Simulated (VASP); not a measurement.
These are PBE GGA, VASP's PBE PAW potentials (set 64) (plane waves; VASP) values and carry that method's errors.

VASP input:

File POSCAR:
```
Na2S
1.0
  0.0000000000   3.2744410634   3.2744410634
  3.2744410634   0.0000000000   3.2744410634
  3.2744410634   3.2744410634   0.0000000000
Na S
2 1
direct
  0.2500000000   0.2500000000   0.2500000000
  0.7500000000   0.7500000000   0.7500000000
  0.0229046724  -0.0229046724   1.0229046724
```

File KPOINTS:
```
Automatic
0
gamma
6 6 6
0 0 0
```

**INCAR**
```
# general
SYSTEM = Na2S
PREC   = Accurate
ENCUT  = 480
LREAL  = .False.
LASPH  = .True.

# electronic loop
EDIFF  = 1E-7
NELM   = 100
ALGO   = Normal

# smearing
ISMEAR = 0
SIGMA  = 0.05

# functional
GGA    = PE

# ions
ISIF   = 2

# output
LWAVE  = .False.
LCHARG = .False.
```

POTCAR, in this order: Na_pv S (PBE.64 set). Program: vasp_std.

The run wrote:

**OUTCAR**
```
 ion  position               nearest neighbor table
   1  0.250  0.250  0.250-   3 2.75   3 2.75
   2  0.750  0.750  0.750-   3 2.75   3 2.75
   3  0.023  0.977  0.023-   2 2.75   2 2.75   1 2.75   1 2.75
  LATTYP: Found a face centered cubic cell.
 ALAT       =     6.5488821268
 Subroutine PRICEL returns:
 Original cell was already a primitive cell.
 Subroutine GETGRP returns: Found  8 space group operations
The static configuration has the point symmetry C_4v.
The dynamic configuration has the point symmetry C_4v.
 Subroutine INISYM returns: Found  8 space group operations
 Subroutine IBZKPT returns following result:
 Found     30 irreducible k-points:

 Following reciprocal coordinates:
            Coordinates               Weight
  0.000000  0.000000  0.000000      1.000000
  0.166667  0.000000  0.000000      8.000000
  0.333333  0.000000  0.000000      8.000000
  0.500000  0.000000  0.000000      4.000000
  0.166667  0.166667  0.000000      4.000000
  0.166667  0.000000  0.166667      2.000000
  0.333333  0.166667  0.000000     16.000000
  0.166667  0.000000  0.333333      8.000000
...
```

### OSZICAR
```
       N       E                     dE             d eps       ncg     rms          rms(c)
DAV:   1     0.138650114553E+03    0.13865E+03   -0.10303E+04   840   0.142E+03
DAV:   2     0.363006791442E+00   -0.13829E+03   -0.13580E+03   894   0.349E+02
DAV:   3    -0.106207552121E+02   -0.10984E+02   -0.10948E+02  1068   0.976E+01
DAV:   4    -0.108028467391E+02   -0.18209E+00   -0.18198E+00   960   0.139E+01
DAV:   5    -0.108074431178E+02   -0.45964E-02   -0.45960E-02  1142   0.218E+00    0.372E+00
DAV:   6    -0.998647064014E+01    0.82097E+00   -0.18192E+00   964   0.672E+00    0.299E+00
DAV:   7    -0.993275054581E+01    0.53720E-01   -0.24247E-01   922   0.250E+00    0.195E+00
DAV:   8    -0.994169760394E+01   -0.89471E-02   -0.17685E-02   876   0.128E+00    0.556E-01
DAV:   9    -0.994172181172E+01   -0.24208E-04   -0.63955E-04  1122   0.222E-01    0.393E-01
DAV:  10    -0.994348051119E+01   -0.17587E-02   -0.33286E-03   840   0.367E-01    0.114E-01
DAV:  11    -0.994350986059E+01   -0.29349E-04   -0.76544E-05  1020   0.879E-02    0.357E-02
DAV:  12    -0.994353958106E+01   -0.29720E-04   -0.24132E-05   882   0.273E-02    0.344E-02
DAV:  13    -0.994354396136E+01   -0.43803E-05   -0.31404E-05   888   0.463E-02    0.127E-02
DAV:  14    -0.994354386808E+01    0.93278E-07   -0.16055E-06   966   0.109E-02    0.897E-03
DAV:  15    -0.994354415483E+01   -0.28674E-06   -0.47664E-07   990   0.651E-03    0.153E-03
DAV:  16    -0.994354408671E+01    0.68116E-07   -0.23094E-08   600   0.120E-03
   1 F= -.99435441E+01 E0= -.99435441E+01  d E =-.118096E-10
```

File OUTCAR:
```
------------------------ aborting loop because EDIFF is reached ----------------------------------------
  FORCE on cell =-STRESS in cart. coord.  units (eV):
  Direction    XX          YY          ZZ          XY          YZ          ZX
  --------------------------------------------------------------------------------------
  Total        0.2383428      0.1326733      0.2383428      0.0000000      0.0000000      0.0000000
  in kB        5.4383990      3.0272810      5.4383990      0.0000000      0.0000000      0.0000000
  external PRESSURE =       4.6346930 kB  Pullay stress =       0.0000000 kB
  volume of cell :       70.22
      direct lattice vectors                 reciprocal lattice vectors
     0.000000000  3.274441063  3.274441063    -0.152697816  0.152697816  0.152697816
     3.274441063  0.000000000  3.274441063     0.152697816 -0.152697816  0.152697816
     3.274441063  3.274441063  0.000000000     0.152697816  0.152697816 -0.152697816
 POSITION                                       TOTAL-FORCE (eV/Angst)
 -----------------------------------------------------------------------------------
      1.63722      1.63722      1.63722         0.000000      0.210766      0.000000
      4.91166      4.91166      4.91166        -0.000000      0.210766     -0.000000
      3.27444      0.15000      3.27444         0.000000     -0.421532      0.000000
 -----------------------------------------------------------------------------------
    total drift:                                0.000003      0.000001      0.000003
  FREE ENERGIE OF THE ION-ELECTRON SYSTEM (eV)
  ---------------------------------------------------
  free  energy   TOTEN  =        -9.9435440867 eV

  energy  without entropy=       -9.9435440867  energy(sigma->0) =       -9.94354409
```
(Selected blocks of OUTCAR.)

The compound is Na2S in the antifluorite structure. This cell was strained or had an atom moved on purpose.
